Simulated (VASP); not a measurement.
CsBr (CsCl type) is relaxed at rising pressure, each step from the one before. Symmetry mostly holds the structure type, and other phases were not tried. The mesh follows the cell, and a change of mesh leaves a small step in the series.

Here is the system:

Space group Pm-3m (No. 221); a = 4.146 Å, b = 4.146 Å, c = 4.146 Å, α = 90.00°, β = 90.00°, γ = 90.00°

```json
[
 {"atom": "Cs", "site": "1a", "symmetry": "m-3m", "x": "0.0000", "y": "0.0000", "z": "0.0000"},
 {"atom": "Br", "site": "1b", "symmetry": "m-3m", "x": "0.5000", "y": "0.5000", "z": "0.5000"}
]
```

These are LDA (Ceperley-Alder, Perdew-Zunger), VASP's LDA PAW potentials (set 64) (plane waves; VASP) values and carry that method's errors. Numerical set-up: 500 eV cut-off, 7×7×7 Γ-centred mesh, Gaussian smearing of 0.050 eV, potentials Cs_sv Br.

Unless said otherwise, spin-orbit coupling is left out, though it shifts the bands of the heavy elements here.

```tsv
P (GPa)	V (Å³/atom)	H − H(0) (eV/atom)	space group	gap on the mesh (eV)	k-mesh
0	35.62	0.000	Pm-3m	4.51	7×7×7
5	30.48	1.020	Pm-3m	4.11	7×7×7
10	?	?	Pm-3m	3.78	7×7×7
20	24.70	3.556	Pm-3m	3.21	7×7×7
30	?	?	Pm-3m	2.72	7×7×7
45	20.76	7.063	Pm-3m	2.06	8×8×8
```

**Question.** What belongs in the gaps?

**Answer.** 
- 30, V (Å³/atom): 22.75
- 30, H − H(0) (eV/atom): 5.033
- 10, V (Å³/atom): 27.82
- 10, H − H(0) (eV/atom): 1.927

Pressures at which the relaxation failed are left out.

The compound is CsBr in the CsCl type structure.
